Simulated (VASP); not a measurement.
OSZICAR of a VASP run on K2S (antifluorite):

File OSZICAR:
```
       N       E                     dE             d eps       ncg     rms          rms(c)
DAV:   1     0.155394552567E+03    0.15539E+03   -0.10990E+04   320   0.128E+03
DAV:   2     0.173555474128E+01   -0.15366E+03   -0.15013E+03   360   0.342E+02
DAV:   3    -0.109169955421E+02   -0.12653E+02   -0.12636E+02   592   0.761E+01
DAV:   4    -0.111879361445E+02   -0.27094E+00   -0.27089E+00   448   0.106E+01
DAV:   5    -0.111993206092E+02   -0.11384E-01   -0.11384E-01   528   0.143E+00    0.507E+00
DAV:   6    -0.993022996315E+01    0.12691E+01   -0.39579E+00   384   0.868E+00    0.453E+00
DAV:   7    -0.985132722066E+01    0.78903E-01   -0.95894E-01   408   0.371E+00    0.344E+00
DAV:   8    -0.986621336746E+01   -0.14886E-01   -0.27424E-01   344   0.231E+00    0.865E-01
DAV:   9    -0.985325738989E+01    0.12956E-01   -0.87130E-02   408   0.972E-01    0.518E-01
DAV:  10    -0.985700728111E+01   -0.37499E-02   -0.62448E-03   344   0.385E-01    0.121E-01
DAV:  11    -0.985701872127E+01   -0.11440E-04   -0.24110E-03   472   0.171E-01    0.819E-02
DAV:  12    -0.985722247629E+01   -0.20376E-03   -0.36277E-04   360   0.813E-02    0.380E-02
DAV:  13    -0.985724074965E+01   -0.18273E-04   -0.76688E-05   416   0.329E-02    0.809E-03
DAV:  14    -0.985724063142E+01    0.11823E-06   -0.91112E-06   440   0.104E-02    0.796E-03
DAV:  15    -0.985724076544E+01   -0.13402E-06   -0.61260E-07   344   0.472E-03    0.204E-03
DAV:  16    -0.985724077343E+01   -0.79924E-08   -0.12073E-07   328   0.206E-03
   1 F= -.98572408E+01 E0= -.98572408E+01  d E =-.464929E-19
```

### Question
Which electronic solver shows in the log?

### Answer
It is blocked Davidson (ALGO = Normal, or the opening steps of other solvers). The INCAR had ALGO = Normal.

### Question
Can the final energy be trusted as converged?

### Answer
The run converged. It stopped with EDIFF = 1E-7, NELM = 100 (PBEsol GGA, plane waves, VASP's PBE PAW potentials (set 64)).

The compound is K2S in the antifluorite structure. This cell is one point of a volume scan, at 1.03 of the reference volume.
